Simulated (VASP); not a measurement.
VASP runs on V (bcc) share one base input (PBE GGA, plane waves, VASP's PBE PAW potentials (set 64)) and change the settings named in each case.

**KPOINTS**
```
Automatic mesh
0
Gamma
15 15 15
0 0 0
```

**INCAR**
```
SYSTEM = V
LASPH = .True.   # aspherical one-centre terms
LWAVE = .False.
NELM = 100   # most electronic steps
ALGO = Normal
EDIFF = 1E-6
LMAXMIX = 4   # l cut-off of mixed one-centre charges
SIGMA = 0.1
PREC = Accurate
ENCUT = 400   # plane-wave cut-off (eV)
LCHARG = .False.
LREAL = .False.   # projection in real space or not
ISMEAR = 1   # Methfessel-Paxton
GGA = PE   # PBE
ISIF = 2
```

File POSCAR:
```
V
3.0929660
 -0.5000000000   0.4987187056   0.4857570371
  0.5000000000  -0.4987187056   0.4857570371
  0.5000000000   0.4987187056  -0.4857570371
V
1
Cart
  0.0000000000   0.0000000000   0.0000000000
```

POTCAR, in this order: V_sv (PBE.64 set). Program: vasp_std.

```csv
change,irreducible k-points
base run,512
ISYM = 0,1688
ISYM = 1,512
SYMPREC = 1E-3,512
```

Left out are runs that ran out of time, are held back, or changed the cell or the kind of run, fixed moments of cells without a moment, rows past the twelfth, gaps on odd meshes, pressures of charged cells and columns that move by less than the noise.

The compound is V in the bcc structure. The cell was not relaxed at this level, it is distorted from the ideal structure. The run is not spin-polarised, so no magnetic state was tried.
